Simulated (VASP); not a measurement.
Cost and result of VASP (PAW) for the bulk modulus of bcc Cr. The PBE and r2SCAN results are for the antiferromagnetic state, with moments of about ±1.1 and ±2.7 μB per atom; those of LDA and PBEsol are for a state without moments. Static lattice, third-order Birch-Murnaghan fit over five volumes. The cost counts the five points of the equation of state, each on the mesh and cut-off of its row, so the ratios hold those differences too. They also compare states with and without moments, so the low cost of LDA and PBEsol here doesn't show that these functionals are themselves cheaper than PBE. With PBE it took about 9 core-minutes. Times come from single runs on busy shared machines, so they are rough: good to a factor of about 2.

```json
[
 {"level": "LDA", "k-mesh": "13×13×13", "cut-off (eV)": "520", "bulk modulus (GPa)": "299", "cost over PBE": "about 1/3"},
 {"level": "PBEsol", "k-mesh": "13×13×13", "cut-off (eV)": "520", "bulk modulus (GPa)": "[?]", "cost over PBE": "about 1/3"},
 {"level": "PBE", "k-mesh": "13×13×13", "cut-off (eV)": "520", "bulk modulus (GPa)": "182", "cost over PBE": "reference"},
 {"level": "r2SCAN", "k-mesh": "12×12×12", "cut-off (eV)": "520", "bulk modulus (GPa)": "[?]", "cost over PBE": "[?]"}
]
```

Problem. What belongs in the gaps?

Solution. 
- PBEsol, bulk modulus (GPa): 285
- r2SCAN, bulk modulus (GPa): 104
- r2SCAN, cost over PBE: about 4 times

Left out are levels that failed, ran on another kind of processor or have no fit band path; at most nine are shown.

The cell is the two-atom cubic cell of bcc Cr, which can hold antiferromagnetic order.
